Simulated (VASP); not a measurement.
# MgO in VASP: how settings move the PBE single point

Aim: see what changed inputs do to the PBE single point of MgO built on the rocksalt prototype, under -3.7 % biaxial strain in x and y, free along z.

Code: VASP 6.6.1. PAW datasets, plane waves. Calculated at 0 K for a non-magnetic cell.

## 1. Starting point

The cell comes from an earlier relaxation with r2SCAN in another program, then strained, with the atoms relaxed again.

It is tetragonal, I4/mmm (No. 139); conventional cell a = 2.862 Å, c = 4.311 Å, 8.83 Å³ an atom. Around Mg lie 6 O at 2.02–2.16 Å; around O lie 6 Mg at 2.02–2.16 Å.

As a file:

```xyz
2
Lattice="0.0000 2.0238 2.1554 2.0238 0.0000 2.1554 2.0238 2.0238 0.0000" Properties=species:S:1:pos:R:3 pbc="T T T"
Mg    0.0000    0.0000    0.0000
O     2.0238    2.0238    2.1554
```

## 2. Baseline

The input, INCAR:

```
ENCUT = 520.000000
SIGMA = 0.020000
EDIFF = 1.00e-07
GGA = PE
PREC = Accurate
IBRION = -1
ISIF = 2
ISMEAR = -1
NBANDS = 11
NELM = 120
NSW = 0
LASPH = .TRUE.
LCHARG = .FALSE.
LWAVE = .FALSE.
LREAL = .FALSE.
```

The input, KPOINTS:

```
KPOINTS created by Atomic Simulation Environment
0
Gamma
10 10 10
0 0 0
```

The input, POSCAR:

```
Mg O
 1.0000000000000000
     0.0000000000000000    2.0237565711999999    2.1553921414000001
     2.0237565711999999    0.0000000000000000    2.1553921414000001
     2.0237565711999999    2.0237565711999999    0.0000000000000000
 Mg  O
   1   1
Cartesian
  0.0000000000000000  0.0000000000000000  0.0000000000000000
  2.0237565711999999  2.0237565711999999  2.1553921414000001
```

A file KPOINTS_OPT adds named points for the levels; it doesn't enter the self-consistent loop.

Potentials: the recommended PBE PAW datasets, 8 valence electrons.

On the command line:

```bash
> mpirun -np 1 vasp_std
```

The closing lines of the self-consistent loop in OSZICAR:

```text
DAV:  10    -0.118065297337E+02   -0.14756E-04   -0.41752E-04  2469   0.151E-01    0.102E-02
DAV:  11    -0.118065310281E+02   -0.12944E-05   -0.25532E-06  2616   0.137E-02    0.413E-03
DAV:  12    -0.118065311229E+02   -0.94815E-07   -0.30275E-07  2544   0.477E-03
   1 F= -.11806531E+02 E0= -.11806531E+02  d E =-.478713E-12
```

Wall time 12 s (1 MPI rank of Intel Xeon Platinum 8488C, shared host); peak memory 0.15 GiB.

It gives: energy (σ→0) -11.8065 eV, pressure 16.13 GPa, gap on the mesh 5.20 eV.

## 3. Try 1

Edit INCAR of step 2 so:

```diff
@@ -9,3 +9,2 @@
 NBANDS = 11
-NELM = 120
 NSW = 0
@@ -15 +14,3 @@
 LREAL = .FALSE.
+MAXMIX = 40
+NELM = 79
```

KPOINTS is that of step 2.

POSCAR is that of step 2.

On the command line:

```bash
> mpirun -np 1 vasp_std
```

Printed to the terminal (iteration lines stand in OSZICAR):

```text
POSCAR found type information on POSCAR MgO
 POSCAR found :  2 types and       2 ions
 LDA part: xc-table for (Slater+PW92), standard interpolation
 POSCAR, INCAR and KPOINTS ok, starting setup
 FFT: planning ... GRIDC
 FFT: planning ... GRID_SOFT
 FFT: planning ... GRID
 WAVECAR not read
 entering main loop
```

OSZICAR:

```text
N       E                     dE             d eps       ncg     rms          rms(c)
DAV:   1     0.110882687165E+02    0.11088E+02   -0.46616E+03  2620   0.644E+02
DAV:   2    -0.129737177574E+02   -0.24062E+02   -0.23633E+02  2611   0.134E+02
DAV:   3    -0.134066991764E+02   -0.43298E+00   -0.43276E+00  2729   0.151E+01
DAV:   4    -0.134077093282E+02   -0.10102E-02   -0.10101E-02  2457   0.837E-01
DAV:   5    -0.134077126236E+02   -0.32953E-05   -0.32953E-05  2664   0.456E-02    0.734E+00
DAV:   6    -0.118222688528E+02    0.15854E+01   -0.84947E+00  2358   0.164E+01    0.214E+00
DAV:   7    -0.118118788752E+02    0.10390E-01   -0.49517E-02  2520   0.202E+00    0.134E+00
DAV:   8    -0.118068144178E+02    0.50645E-02   -0.23815E-02  2379   0.176E+00    0.212E-01
DAV:   9    -0.118065149777E+02    0.29944E-03   -0.50473E-04  2652   0.156E-01    0.118E-01
DAV:  10    -0.118065297337E+02   -0.14756E-04   -0.41752E-04  2469   0.151E-01    0.102E-02
DAV:  11    -0.118065310281E+02   -0.12944E-05   -0.25532E-06  2616   0.137E-02    0.413E-03
DAV:  12    -0.118065311229E+02   -0.94815E-07   -0.30275E-07  2544   0.477E-03
   1 F= -.11806531E+02 E0= -.11806531E+02  d E =-.478713E-12
```

Parts of OUTCAR:

```text
k-points           NKPTS =    102   k-points in BZ     NKDIM =    102   number of bands    NBANDS=     11

   NELECT =       8.0000    total number of electrons

   dimension x,y,z NGX =    24 NGY =   24 NGZ =   24
   dimension x,y,z NGXF=    48 NGYF=   48 NGZF=   48

  energy-cutoff  :      520.00
  volume of cell :       17.66
      direct lattice vectors                 reciprocal lattice vectors
     0.000000000  2.023756571  2.155392141    -0.247065288  0.247065288  0.231976349
     2.023756571  0.000000000  2.155392141     0.247065288 -0.247065288  0.231976349
     2.023756571  2.023756571  0.000000000     0.247065288  0.247065288 -0.231976349

 k-points in reciprocal lattice and weights: KPOINTS created by Atomic Simulation Env
   0.00000000  0.00000000  0.00000000       0.001
   0.10000000 -0.00000000  0.00000000       0.008
   0.20000000 -0.00000000  0.00000000       0.008
   0.30000000  0.00000000  0.00000000       0.008
   0.40000000  0.00000000  0.00000000       0.008
   0.50000000 -0.00000000  0.00000000       0.004
   0.10000000  0.10000000  0.00000000       0.002
   0.20000000  0.10000000  0.00000000       0.008
[... 94 more k-points ...]

 E-fermi :   4.1102

 k-point     1 :       0.0000    0.0000    0.0000
  band No.  band energies     occupation
      1     -13.9501      2.00000
      2       3.5812      2.00000
      3       3.5812      2.00000
      4       3.6822      2.00000
      5       8.8789      0.00000
      6      19.3199      0.00000
      7      20.0215      0.00000
      8      20.0215      0.00000
      9      23.8656      0.00000
     10      24.6918      0.00000
     11      26.7382      0.00000

 k-point     2 :       0.1000   -0.0000    0.0000
  band No.  band energies     occupation
      1     -13.8334      2.00000
      2       2.9474      2.00000
      3       3.5186      2.00000
      4       3.5653      2.00000
      5       9.5005      0.00000
      6      18.4902      0.00000
      7      19.8017      0.00000
      8      20.2955      0.00000
      9      24.1194      0.00000
     10      25.6290      0.00000
     11      25.9741      0.00000

 k-point     3 :       0.2000   -0.0000    0.0000
  band No.  band energies     occupation
      1     -13.5115      2.00000
      2       1.5745      2.00000
      3       3.3407      2.00000
      4       3.3595      2.00000
      5      10.6878      0.00000
      6      16.9970      0.00000
      7      20.2165      0.00000
      8      20.9481      0.00000
      9      23.6906      0.00000
     10      25.0847      0.00000
     11      26.8323      0.00000

 k-point     4 :       0.3000    0.0000    0.0000
  band No.  band energies     occupation
      1     -13.0739      2.00000
      2       0.1740      2.00000
      3       3.0816      2.00000
      4       3.1712      2.00000
      5      11.5665      0.00000
      6      16.3932      0.00000
      7      20.2501      0.00000
      8      21.4033      0.00000
      9      24.4109      0.00000
     10      25.1961      0.00000
     11      26.3194      0.00000

[... the tables of k-points 5 to 102 left out ...]

  Total        2.3916404      2.3916404      0.5501360      0.0000000     -0.0000000     -0.0000000
  in kB      217.0369287    217.0369287     49.9238202      0.0000000     -0.0000000     -0.0000000
  external PRESSURE =     161.3325592 kB  Pullay stress =       0.0000000 kB

 POSITION                                       TOTAL-FORCE (eV/Angst)
 -----------------------------------------------------------------------------------
      0.00000      0.00000      0.00000        -0.000000      0.000000      0.000000
      2.02376      2.02376      2.15539         0.000000     -0.000000     -0.000000
 -----------------------------------------------------------------------------------
    total drift:                               -0.000000     -0.000000      0.000000

  FREE ENERGIE OF THE ION-ELECTRON SYSTEM (eV)
  ---------------------------------------------------
  free  energy   TOTEN  =       -11.8065311229 eV

  energy  without entropy=      -11.8065311229  energy(sigma->0) =      -11.80653112
```

It took 13 s on 1 MPI rank of Intel Xeon Platinum 8488C, shared host; peak memory 0.15 GiB.

Changed: MAXMIX = 40, NELM = 79. The run ends normally. Against the reference the energy moves by less than 0.1 meV/atom. 

## 4. Try 2

Edit INCAR of step 2 so:

```diff
@@ -9,5 +9,3 @@
 NBANDS = 11
-NELM = 120
 NSW = 0
-LASPH = .TRUE.
 LCHARG = .FALSE.
@@ -15 +13,5 @@
 LREAL = .FALSE.
+NELECT = 7.5
+LASPH = .FALSE.
+ISYM = 1
+NELM = 71
```

KPOINTS is that of step 2.

POSCAR is that of step 2.

On the command line:

```bash
> mpirun -np 1 vasp_std
```

Printed to the terminal (iteration lines stand in OSZICAR):

```text
POSCAR found type information on POSCAR MgO
 POSCAR found :  2 types and       2 ions
 LDA part: xc-table for (Slater+PW92), standard interpolation
 POSCAR, INCAR and KPOINTS ok, starting setup
 FFT: planning ... GRIDC
 FFT: planning ... GRID_SOFT
 FFT: planning ... GRID
 WAVECAR not read
 entering main loop
 the old and the new charge density differ
    0.450E+00
```

OSZICAR:

```text
N       E                     dE             d eps       ncg     rms          rms(c)
DAV:   1     0.736361529713E+01    0.73636E+01   -0.39048E+03  2620   0.531E+02
DAV:   2    -0.131736041703E+02   -0.20537E+02   -0.20234E+02  2611   0.123E+02
DAV:   3    -0.135701098219E+02   -0.39651E+00   -0.39312E+00  2729   0.140E+01
DAV:   4    -0.135710793198E+02   -0.96950E-03   -0.96948E-03  2457   0.794E-01
DAV:   5    -0.135710825070E+02   -0.31872E-05   -0.31872E-05  2664   0.435E-02    0.450E+00
DAV:   6    -0.132494221734E+02    0.32166E+00   -0.18904E+00  2394   0.798E+00    0.143E+00
DAV:   7    -0.132413024479E+02    0.81197E-02   -0.80442E-02  2595   0.168E+00    0.934E-01
DAV:   8    -0.132452640356E+02   -0.39616E-02   -0.16816E-02  2397   0.115E+00    0.179E-01
DAV:   9    -0.132447658518E+02    0.49818E-03   -0.12437E-03  2637   0.202E-01    0.888E-02
DAV:  10    -0.132447665245E+02   -0.67275E-06   -0.12626E-03  2472   0.221E-01    0.360E-02
DAV:  11    -0.132447539424E+02    0.12582E-04   -0.97922E-05  2529   0.615E-02    0.674E-03
DAV:  12    -0.132447545580E+02   -0.61557E-06   -0.14614E-06  2535   0.109E-02    0.166E-03
DAV:  13    -0.132447546390E+02   -0.80934E-07   -0.61820E-07  2421   0.422E-03
   1 F= -.13244755E+02 E0= -.13243498E+02  d E =-.251281E-02
```

OUTCAR, selected sections:

```text
k-points           NKPTS =    102   k-points in BZ     NKDIM =    102   number of bands    NBANDS=     11

   NELECT =       7.5000    total number of electrons

   dimension x,y,z NGX =    24 NGY =   24 NGZ =   24
   dimension x,y,z NGXF=    48 NGYF=   48 NGZF=   48

  energy-cutoff  :      520.00
  volume of cell :       17.66
      direct lattice vectors                 reciprocal lattice vectors
     0.000000000  2.023756571  2.155392141    -0.247065288  0.247065288  0.231976349
     2.023756571  0.000000000  2.155392141     0.247065288 -0.247065288  0.231976349
     2.023756571  2.023756571  0.000000000     0.247065288  0.247065288 -0.231976349

 k-points in reciprocal lattice and weights: KPOINTS created by Atomic Simulation Env
   0.00000000  0.00000000  0.00000000       0.001
   0.10000000 -0.00000000  0.00000000       0.008
   0.20000000 -0.00000000  0.00000000       0.008
   0.30000000  0.00000000  0.00000000       0.008
   0.40000000  0.00000000  0.00000000       0.008
   0.50000000 -0.00000000  0.00000000       0.004
   0.10000000  0.10000000  0.00000000       0.002
   0.20000000  0.10000000  0.00000000       0.008
[... 94 more k-points ...]

 E-fermi :   2.2934

 k-point     1 :       0.0000    0.0000    0.0000
  band No.  band energies     occupation
      1     -14.5477      2.00000
      2       2.7745      0.00000
      3       2.7745      0.00000
      4       2.8743      0.00000
      5       9.0210      0.00000
      6      19.7406      0.00000
      7      20.4988      0.00000
      8      20.4988      0.00000
      9      24.5175      0.00000
     10      25.0470      0.00000
     11      27.0685      0.00000

 k-point     2 :       0.1000   -0.0000    0.0000
  band No.  band energies     occupation
      1     -14.4414      2.00000
      2       2.2487      1.80700
      3       2.7192      0.00000
      4       2.7700      0.00000
      5       9.5673      0.00000
      6      18.9451      0.00000
      7      20.2379      0.00000
      8      20.7643      0.00000
      9      24.5077      0.00000
     10      26.2228      0.00000
     11      26.3420      0.00000

 k-point     3 :       0.2000   -0.0000    0.0000
  band No.  band energies     occupation
      1     -14.1498      2.00000
      2       1.0440      2.00000
      3       2.5715      0.00000
      4       2.5780      0.00000
      5      10.7090      0.00000
      6      17.3657      0.00000
      7      20.6279      0.00000
      8      21.3964      0.00000
      9      24.0831      0.00000
     10      25.4828      0.00000
     11      27.3425      0.00000

 k-point     4 :       0.3000    0.0000    0.0000
  band No.  band energies     occupation
      1     -13.7576      2.00000
      2      -0.2179      2.00000
      3       2.3411      0.16857
      4       2.4097      0.00595
      5      11.7015      0.00000
      6      16.5252      0.00000
      7      20.6677      0.00000
      8      21.8366      0.00000
      9      24.7566      0.00000
     10      25.5972      0.00000
     11      26.8419      0.00000

[... the tables of k-points 5 to 102 left out ...]

  Total       -1.1818766     -1.1818766     -3.2275078      0.0000000      0.0000000      0.0000000
  in kB     -107.2531065   -107.2531065   -292.8903377      0.0000000      0.0000000      0.0000000
  external PRESSURE =    -169.1321836 kB  Pullay stress =       0.0000000 kB

 POSITION                                       TOTAL-FORCE (eV/Angst)
 -----------------------------------------------------------------------------------
      0.00000      0.00000      0.00000         0.000000     -0.000000      0.000000
      2.02376      2.02376      2.15539        -0.000000      0.000000     -0.000000
 -----------------------------------------------------------------------------------
    total drift:                               -0.000000     -0.000000      0.000000

  FREE ENERGIE OF THE ION-ELECTRON SYSTEM (eV)
  ---------------------------------------------------
  free  energy   TOTEN  =       -13.2447546390 eV

  energy  without entropy=      -13.2422418309  energy(sigma->0) =      -13.24349823
```

It took 13 s on 1 MPI rank of Intel Xeon Platinum 8488C, shared host; peak memory 0.15 GiB.

Changed: NELECT = 7.5, LASPH = .FALSE., ISYM = 1, NELM = 71. The run ends normally. Its total energy is on another scale than the reference's; the pressure goes from 16.1 to -16.9 GPa. The pressure of a charged cell depends on the background and is no physical response. The cell is charged, with a uniform background to balance it.

## 5. Try 3

The input, INCAR:

```
ENCUT = 520.000000
EDIFF = 1.00e-07
GGA = PE
PREC = Accurate
IBRION = -1
ISIF = 2
NSW = 0
LASPH = .TRUE.
LCHARG = .FALSE.
LWAVE = .FALSE.
LREAL = .FALSE.
ISMEAR = -5
SIGMA = 0.005
NBANDS = 28
NELM = 52
```

KPOINTS is that of step 2.

POSCAR is that of step 2.

On the command line:

```bash
> mpirun -np 1 vasp_std
```

Printed to the terminal (iteration lines stand in OSZICAR):

```text
POSCAR found type information on POSCAR MgO
 POSCAR found :  2 types and       2 ions
 LDA part: xc-table for (Slater+PW92), standard interpolation
 POSCAR, INCAR and KPOINTS ok, starting setup
 FFT: planning ... GRIDC
 FFT: planning ... GRID_SOFT
 FFT: planning ... GRID
 WAVECAR not read
 entering main loop
```

OSZICAR:

```text
N       E                     dE             d eps       ncg     rms          rms(c)
DAV:   1     0.320989430109E+02    0.32099E+02   -0.36429E+03  5936   0.254E+02
DAV:   2    -0.124562961947E+02   -0.44555E+02   -0.42922E+02  7416   0.934E+01
DAV:   3    -0.134066631996E+02   -0.95037E+00   -0.94699E+00  7468   0.113E+01
DAV:   4    -0.134077117924E+02   -0.10486E-02   -0.10485E-02  6916   0.387E-01
DAV:   5    -0.134077126363E+02   -0.84397E-06   -0.84394E-06  7036   0.106E-02    0.734E+00
DAV:   6    -0.118211154939E+02    0.15866E+01   -0.65777E+00  6356   0.645E+00    0.211E+00
DAV:   7    -0.118126165861E+02    0.84989E-02   -0.49947E-02  7204   0.897E-01    0.135E+00
DAV:   8    -0.118069820028E+02    0.56346E-02   -0.23424E-02  7008   0.719E-01    0.256E-01
DAV:   9    -0.118065354737E+02    0.44653E-03   -0.58562E-04  6760   0.795E-02    0.123E-01
DAV:  10    -0.118065295505E+02    0.59231E-05   -0.17180E-04  6580   0.521E-02    0.558E-03
DAV:  11    -0.118065308913E+02   -0.13408E-05   -0.25536E-06  7160   0.620E-03    0.254E-03
DAV:  12    -0.118065311031E+02   -0.21175E-06   -0.80239E-08  6588   0.114E-03    0.721E-04
DAV:  13    -0.118065311064E+02   -0.33238E-08   -0.15669E-08  3824   0.350E-04
   1 F= -.11806531E+02 E0= -.11806531E+02  d E =0.000000E+00
```

OUTCAR, selected sections:

```text
k-points           NKPTS =    102   k-points in BZ     NKDIM =    102   number of bands    NBANDS=     28

   NELECT =       8.0000    total number of electrons

   dimension x,y,z NGX =    24 NGY =   24 NGZ =   24
   dimension x,y,z NGXF=    48 NGYF=   48 NGZF=   48

  energy-cutoff  :      520.00
  volume of cell :       17.66
      direct lattice vectors                 reciprocal lattice vectors
     0.000000000  2.023756571  2.155392141    -0.247065288  0.247065288  0.231976349
     2.023756571  0.000000000  2.155392141     0.247065288 -0.247065288  0.231976349
     2.023756571  2.023756571  0.000000000     0.247065288  0.247065288 -0.231976349

 k-points in reciprocal lattice and weights: KPOINTS created by Atomic Simulation Env
   0.00000000  0.00000000  0.00000000       0.001
   0.10000000 -0.00000000  0.00000000       0.008
   0.20000000 -0.00000000  0.00000000       0.008
   0.30000000  0.00000000  0.00000000       0.008
   0.40000000  0.00000000  0.00000000       0.008
   0.50000000 -0.00000000  0.00000000       0.004
   0.10000000  0.10000000  0.00000000       0.002
   0.20000000  0.10000000  0.00000000       0.008
[... 94 more k-points ...]

 E-fermi :   3.9097

 k-point     1 :       0.0000    0.0000    0.0000
  band No.  band energies     occupation
      1     -13.9502      2.00000
      2       3.5810      2.00000
      3       3.5810      2.00000
      4       3.6820      2.00000
      5       8.8788      0.00000
      6      19.3199      0.00000
      7      20.0215      0.00000
      8      20.0215      0.00000
      9      23.8657      0.00000
     10      24.6918      0.00000
     11      26.7382      0.00000
     12      27.4819      0.00000
     13      29.9096      0.00000
     14      29.9096      0.00000
     15      41.7323      0.00000
     16      44.4799      0.00000
     17      44.4799      0.00000
     18      44.4806      0.00000
     19      53.1483      0.00000
     20      53.3326      0.00000
     21      53.3326      0.00000
     22      54.4390      0.00000
     23      54.4390      0.00000
     24      57.8870      0.00000
     25      59.9601      0.00000
     26      61.2569      0.00000
     27      62.8142      0.00000
     28      63.5262      0.00000

[... the tables of k-points 2 to 102 left out ...]

  Total        2.3932232      2.3932232      0.5517215      0.0000000     -0.0000000     -0.0000000
  in kB      217.1805579    217.1805579     50.0677004      0.0000000     -0.0000000     -0.0000000
  external PRESSURE =     161.4762720 kB  Pullay stress =       0.0000000 kB

 POSITION                                       TOTAL-FORCE (eV/Angst)
 -----------------------------------------------------------------------------------
      0.00000      0.00000      0.00000         0.000000     -0.000000      0.000000
      2.02376      2.02376      2.15539         0.000000      0.000000     -0.000000
 -----------------------------------------------------------------------------------
    total drift:                               -0.000000     -0.000000      0.000000

  FREE ENERGIE OF THE ION-ELECTRON SYSTEM (eV)
  ---------------------------------------------------
  free  energy   TOTEN  =       -11.8065311064 eV

  energy  without entropy=      -11.8065311064  energy(sigma->0) =      -11.80653111
```

Run time: 31 s. Hardware: 1 MPI rank of Intel Xeon Platinum 8488C, shared host; peak memory 0.17 GiB.

Changed: ISMEAR = -5, SIGMA = 0.005, NBANDS = 28, NELM = 52. The run ends normally. Against the reference the energy moves by less than 0.1 meV/atom.

(Part 1 of 2 ends here.)
